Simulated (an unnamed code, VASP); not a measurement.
# ZrB: VASP beside the unnamed code

The input INCAR:

```
  PREC = Accurate
  ENCUT = 520
  EDIFF = 1E-7
  ISMEAR = -1
  SIGMA = 0.05
  LREAL = F
  LASPH = T
  NELM = 60
  ALGO = Normal
  ISIF = 2
  LWAVE = F
  LCHARG = F
  GGA = PS
  NBANDS = 14
```

File KPOINTS:

```
regular mesh
0
Gamma
  10 10 10
```

The input POSCAR:

```
ZrB
1.0
    0.0000000000      2.2775377028      2.2775377028
    2.2775377028      0.0000000000      2.2775377028
    2.2775377028      2.2775377028      0.0000000000
Zr B
1 1
Direct
    0.0000000000      0.0000000000      0.0000000000
    0.5000000000      0.5000000000      0.5000000000
```

Contents of input.yaml:

```yaml
crystal:
  lattice:
    - [0.0, 2.2775377028, 2.2775377028]
    - [2.2775377028, 0.0, 2.2775377028]
    - [2.2775377028, 2.2775377028, 0.0]
  atoms:
    - { symbol: Zr, position: [0.0, 0.0, 0.0] }
    - { symbol: B, position: [0.5, 0.5, 0.5] }
hamiltonian:
  xc: pbesol
  pseudopotentials: { kind: paw }
kpoints:
  mp_grid: { grid: [10, 10, 10] }
scf:
  occupations: { method: fermi_dirac, width: 0.05 }
output:
  forces: true
  stress: true
  eigenvalues: true
```

Change from the starting cell: volume scaled by 0.94.

Alike in both runs: task single point; functional PBEsol; k mesh 10 × 10 × 10; occupations fermi-dirac, width 0.05 eV; no spin polarisation.

|  | VASP | unnamed code |
| --- | --- | --- |
| version | VASP 6.6.1 | unnamed code |
| potentials or method | VASP PAW PBE potentials, release 64 (Zr_sv, B) | unnamed-code PAW |
| plane-wave cutoff (eV) | 520 | 420 |
| valence electrons in the cell | 15 | 15 |

VASP gave:

```
gap on the k mesh at the Fermi level (eV) : none
pressure (GPa)                            : 48.3
```

Question: Estimate the unnamed code's values.

Answer: gap on the k mesh at the Fermi level (eV): none; pressure (GPa): 47.9.

A gap of «none» marks a metal or a gap that the smearing closes.

Caveats: the PAW data sets were made with another functional, which shifts forces and pressure a little (VASP); the PAW data sets come from PBE, with cores solved anew for the run's functional, which leaves a small shift of forces and pressure (unnamed code).

Cost of the runs:

|  | VASP | unnamed code |
| --- | --- | --- |
| wall time | not given | 1.2 s |
| run on | 1 core | 1 thread |
| processor | AMD EPYC 7R43 (Zen 3) | Intel Xeon at 2.3 GHz |
| launch command | `mpirun -np 1 vasp_std > vasp.out` | `dft run input.yaml --threads 1 --pin off --max-ram 3584MiB --backend cpu --events-out ev --progress --plain --runs-dir out` |

Each run was timed once on a host shared with other jobs, which can slow it. A run may also have computed things that aren't shown. The unnamed code was a development build. These times show the scale of the cost.
